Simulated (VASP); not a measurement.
Calculation: PBE GGA, VASP's PBE PAW potentials (set 64) (plane waves; VASP 6.6.1).

A VASP calculation is set up with these files.

INCAR:
```
! general
SYSTEM = LiCl
PREC   = Accurate
ENCUT  = 600
LREAL  = .FALSE.
LASPH  = .TRUE.

! electronic loop
EDIFF  = 1E-7
NELM   = 100
ALGO   = Normal

! smearing
ISMEAR = 0
SIGMA  = 0.05

! functional
GGA    = PE

! ions
ISIF   = 2

! output
LWAVE  = .FALSE.
LCHARG = .FALSE.
```

### KPOINTS
```
Automatic
0
Gamma
  8 8 8
0 0 0
```

POSCAR:
```
LiCl
1
    0.0000000000     2.5700000000     2.5700000000
    2.5700000000     0.0000000000     2.5700000000
    2.5700000000     2.5700000000     0.0000000000
Li Cl
1 1
Direct
  0.0000000000   0.0000000000   0.0000000000
  0.4854085603   0.4854085603   0.5145914397
```

POTCAR, in this order: Li_sv Cl (PBE.64 set). Program: vasp_std.

The run wrote:

### OSZICAR
```
       N       E                     dE             d eps       ncg     rms          rms(c)
DAV:   1     0.463999883332E+02    0.46400E+02   -0.45719E+03  1062   0.113E+03
DAV:   2    -0.537636542882E+01   -0.51776E+02   -0.49790E+02  1449   0.171E+02
DAV:   3    -0.740688756097E+01   -0.20305E+01   -0.20276E+01  1285   0.402E+01
DAV:   4    -0.744959671396E+01   -0.42709E-01   -0.42670E-01  1597   0.597E+00
DAV:   5    -0.745003709110E+01   -0.44038E-03   -0.44037E-03  1387   0.574E-01    0.238E+00
DAV:   6    -0.737855405569E+01    0.71483E-01   -0.17816E-01  1179   0.243E+00    0.171E+00
DAV:   7    -0.737966613815E+01   -0.11121E-02   -0.58440E-02  1529   0.159E+00    0.923E-01
DAV:   8    -0.738395112958E+01   -0.42850E-02   -0.91060E-03  1155   0.831E-01    0.144E-01
DAV:   9    -0.738393948276E+01    0.11647E-04   -0.32589E-04  1412   0.164E-01    0.447E-02
DAV:  10    -0.738401641603E+01   -0.76933E-04   -0.11518E-04  1158   0.973E-02    0.245E-02
DAV:  11    -0.738401862107E+01   -0.22050E-05   -0.72676E-06  1622   0.240E-02    0.520E-03
DAV:  12    -0.738401902381E+01   -0.40274E-06   -0.31958E-07  1211   0.515E-03    0.419E-03
DAV:  13    -0.738401886475E+01    0.15906E-06   -0.19608E-07  1233   0.347E-03    0.431E-04
DAV:  14    -0.738401895329E+01   -0.88538E-07   -0.12063E-08   613   0.102E-03
   1 F= -.73840190E+01 E0= -.73840190E+01  d E =-.999237E-21
```

OUTCAR:
```
------------------------ aborting loop because EDIFF is reached ----------------------------------------
  FORCE on cell =-STRESS in cart. coord.  units (eV):
  Direction    XX          YY          ZZ          XY          YZ          ZX
  --------------------------------------------------------------------------------------
  Total        0.0166559      0.0166559      0.0655555      0.0000000     -0.0000000      0.0000000
  in kB        0.7860485      0.7860485      3.0937875      0.0000000     -0.0000000      0.0000000
  external PRESSURE =       1.5552948 kB  Pullay stress =       0.0000000 kB
  volume of cell :       33.95
      direct lattice vectors                 reciprocal lattice vectors
     0.000000000  2.570000000  2.570000000    -0.194552529  0.194552529  0.194552529
     2.570000000  0.000000000  2.570000000     0.194552529 -0.194552529  0.194552529
     2.570000000  2.570000000  0.000000000     0.194552529  0.194552529 -0.194552529
 POSITION                                       TOTAL-FORCE (eV/Angst)
 -----------------------------------------------------------------------------------
      0.00000      0.00000      0.00000         0.000000      0.000000     -0.049862
      2.57000      2.57000      2.49500         0.000000      0.000000      0.049862
 -----------------------------------------------------------------------------------
    total drift:                                0.000000      0.000000      0.000035
  FREE ENERGIE OF THE ION-ELECTRON SYSTEM (eV)
  ---------------------------------------------------
  free  energy   TOTEN  =        -7.3840189533 eV

  energy  without entropy=       -7.3840189533  energy(sigma->0) =       -7.38401895
```
(Selected blocks of OUTCAR.)

### OUTCAR
```
 val. band max:        0.5337898747   @ k =   0.0000   0.0000   0.0000

 cond. band min:       6.8361854214   @ k =   0.0000   0.0000   0.0000


 Fermi energy:         0.8481021929

 k-point     1 :       0.0000    0.0000    0.0000
  band No.  band energies     occupation
      1     -42.9937      2.00000
      2     -12.8428      2.00000
      3       0.5267      2.00000
      4       0.5338      2.00000
      5       0.5338      2.00000
      6       6.8362      0.00000
      7      12.4366      0.00000
      8      12.4366      0.00000
      9      12.4699      0.00000

 k-point     2 :       0.1250    0.0000    0.0000
  band No.  band energies     occupation
      1     -42.9933      2.00000
      2     -12.7683      2.00000
      3       0.0105      2.00000
      4       0.4884      2.00000
      5       0.4930      2.00000
      6       7.2958      0.00000
      7      11.6675      0.00000
      8      12.3353      0.00000
      9      12.3709      0.00000

 k-point     3 :       0.2500    0.0000    0.0000
  band No.  band energies     occupation
      1     -42.9923      2.00000
      2     -12.5787      2.00000
      3      -1.0329      2.00000
      4       0.3948      2.00000
      5       0.3998      2.00000
      6       7.7340      0.00000
      7      11.2160      0.00000
      8      11.2297      0.00000
      9      11.4904      0.00000

 k-point     4 :       0.3750    0.0000    0.0000
  band No.  band energies     occupation
      1     -42.9915      2.00000
      2     -12.3730      2.00000
      3      -1.9157      2.00000
      4       0.3079      2.00000
      5       0.3134      2.00000
      6       7.4729      0.00000
      7      10.3379      0.00000
      8      10.3478      0.00000
      9      12.6538      0.00000

 k-point     5 :       0.5000    0.0000    0.0000
  band No.  band energies     occupation
      1     -42.9912      2.00000
      2     -12.2823      2.00000
      3      -2.2542      2.00000
...
```

The compound is LiCl in the rock salt structure. This cell was strained or had an atom moved on purpose.
